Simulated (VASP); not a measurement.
Method: PBEsol GGA, VASP's PBE PAW potentials (set 64) (plane waves; VASP).

Input for VASP

KPOINTS:
```
Automatic mesh
0
Gamma
9 9 9
0 0 0
```

**POSCAR**
```
ScBRh3
1
    4.0719979996     0.0000000000     0.0000000000
    0.0000000000     4.0719979996     0.0000000000
    0.0000000000     0.0000000000     4.0719979996
Sc B Rh
1 1 3
Direct
  0.0000000000   0.0000000000   0.0000000000
  0.5000000000   0.5000000000   0.5000000000
  0.0000000000   0.5000000000   0.5000000000
  0.5000000000   0.0000000000   0.5000000000
  0.5000000000   0.5000000000   0.0000000000
```

**INCAR**
```
SYSTEM = ScBRh3
PREC = Accurate; ENCUT = 520; LREAL = .FALSE.
LASPH = .TRUE.
EDIFF = 1E-7; NELM = 100; ALGO = Normal
LMAXMIX = 4
ISMEAR = -5
GGA = PS
ISIF = 2
LWAVE = .FALSE.; LCHARG = .TRUE.; LORBIT = 11
NEDOS = 601
LEFG = .TRUE.
```

POTCAR, in this order: Sc_sv B Rh_pv (PBE.64 set). Program: vasp_std.

What VASP printed:

File OSZICAR:
```
       N       E                     dE             d eps       ncg     rms          rms(c)
DAV:   1     0.792296838900E+03    0.79230E+03   -0.33066E+04  2466   0.191E+03
DAV:   2     0.168306770816E+02   -0.77547E+03   -0.76572E+03  2450   0.632E+02
DAV:   3    -0.433804623684E+02   -0.60211E+02   -0.57715E+02  3548   0.153E+02
DAV:   4    -0.463831907125E+02   -0.30027E+01   -0.29674E+01  3700   0.405E+01
DAV:   5    -0.464232652777E+02   -0.40075E-01   -0.39680E-01  3192   0.354E+00    0.252E+01
DAV:   6    -0.420973569181E+02    0.43259E+01   -0.17372E+01  3275   0.295E+01    0.510E+00
DAV:   7    -0.419583854300E+02    0.13897E+00   -0.26998E+00  3744   0.119E+01    0.403E+00
DAV:   8    -0.418627636425E+02    0.95622E-01   -0.42435E-01  3780   0.462E+00    0.213E+00
DAV:   9    -0.418430482794E+02    0.19715E-01   -0.82171E-02  3363   0.172E+00    0.368E-01
DAV:  10    -0.418411007345E+02    0.19475E-02   -0.18578E-02  3255   0.906E-01    0.260E-01
DAV:  11    -0.418407588415E+02    0.34189E-03   -0.12119E-03  3464   0.261E-01    0.238E-02
DAV:  12    -0.418407658218E+02   -0.69803E-05   -0.95025E-05  3267   0.544E-02    0.124E-02
DAV:  13    -0.418407628193E+02    0.30025E-05   -0.68808E-06  3486   0.189E-02    0.392E-03
DAV:  14    -0.418407636567E+02   -0.83736E-06   -0.75239E-07  3428   0.751E-03    0.149E-03
DAV:  15    -0.418407631457E+02    0.51093E-06   -0.86462E-08  1800   0.278E-03    0.499E-04
DAV:  16    -0.418407628851E+02    0.26065E-06   -0.60947E-08  1724   0.168E-03    0.224E-04
DAV:  17    -0.418407630027E+02   -0.11756E-06   -0.10623E-08  1459   0.135E-03    0.176E-04
DAV:  18    -0.418407630215E+02   -0.18877E-07   -0.37394E-09  1444   0.580E-04
   1 F= -.41840763E+02 E0= -.41840763E+02  d E =0.000000E+00
```

### OUTCAR
```
------------------------ aborting loop because EDIFF is reached ----------------------------------------
  FORCE on cell =-STRESS in cart. coord.  units (eV):
  Direction    XX          YY          ZZ          XY          YZ          ZX
  --------------------------------------------------------------------------------------
  Total       -0.0381275     -0.0381275     -0.0381275      0.0000000      0.0000000      0.0000000
  in kB       -0.9047454     -0.9047454     -0.9047454      0.0000000      0.0000000      0.0000000
  external PRESSURE =      -0.9047454 kB  Pullay stress =       0.0000000 kB
  volume of cell :       67.52
      direct lattice vectors                 reciprocal lattice vectors
     4.071998000  0.000000000  0.000000000     0.245579688  0.000000000  0.000000000
     0.000000000  4.071998000  0.000000000     0.000000000  0.245579688  0.000000000
     0.000000000  0.000000000  4.071998000     0.000000000  0.000000000  0.245579688
  FREE ENERGIE OF THE ION-ELECTRON SYSTEM (eV)
  ---------------------------------------------------
  free  energy   TOTEN  =       -41.8407630215 eV

  energy  without entropy=      -41.8407630215  energy(sigma->0) =      -41.84076302

 total charge

# of ion       s       p       d       tot
------------------------------------------
    1        2.251   6.169   0.983   9.403
    2        0.775   1.223   0.000   1.999
    3        0.394   6.323   7.234  13.951
    4        0.394   6.323   7.234  13.951
    5        0.394   6.323   7.234  13.951
--------------------------------------------------
tot          4.209  26.361  22.686  53.255
```
(Selected blocks of OUTCAR.)

File OUTCAR:
```
 val. band max:        9.0153702637   @ k =   0.4444   0.4444   0.3333

 cond. band min:       9.0240918984   @ k =   0.4444   0.4444   0.3333


 Fermi energy:         8.9673592798

 k-point     1 :       0.0000    0.0000    0.0000
  band No.  band energies     occupation
      1     -40.0310      2.00000
      2     -37.6372      2.00000
      3     -37.6372      2.00000
      4     -37.6372      2.00000
      5     -37.0595      2.00000
      6     -37.0595      2.00000
      7     -37.0595      2.00000
      8     -37.0514      2.00000
      9     -37.0514      2.00000
     10     -37.0514      2.00000
     11     -18.7372      2.00000
     12     -18.7372      2.00000
     13     -18.7372      2.00000
     14      -1.6194      2.00000
     15       3.2290      2.00000
     16       4.2969      2.00000
     17       4.2969      2.00000
     18       4.2969      2.00000
     19       4.6315      2.00000
     20       4.6315      2.00000
     21       7.1393      2.00000
     22       7.1393      2.00000
     23       7.1393      2.00000
     24       7.6166      2.00000
     25       7.6166      2.00000
     26       8.1692      2.00000
     27       8.1692      2.00000
     28       8.1692      2.00000
     29       9.3258     -0.03395
     30       9.3258      0.00000
     31       9.3258      0.00000
     32       9.3513      0.00000
     33      11.9731      0.00000
     34      11.9731      0.00000
     35      12.9713      0.00000

 k-point     2 :       0.1111    0.0000    0.0000
  band No.  band energies     occupation
      1     -40.0314      2.00000
      2     -37.6354      2.00000
      3     -37.6354      2.00000
      4     -37.6336      2.00000
      5     -37.0627      2.00000
      6     -37.0603      2.00000
      7     -37.0603      2.00000
      8     -37.0525      2.00000
      9     -37.0525      2.00000
     10     -37.0517      2.00000
     11     -18.7413      2.00000
     12     -18.7378      2.00000
     13     -18.7378      2.00000
...
```

For a metal the tetrahedron method with Blöchl corrections gives inexact stress and forces.

The structure comes from a computed database's ScBRh3 entry (Pm-3m); how it stands against other phases isn't given here. It was relaxed first. The electron count is odd and the run is not spin-polarised, which forces a metal.
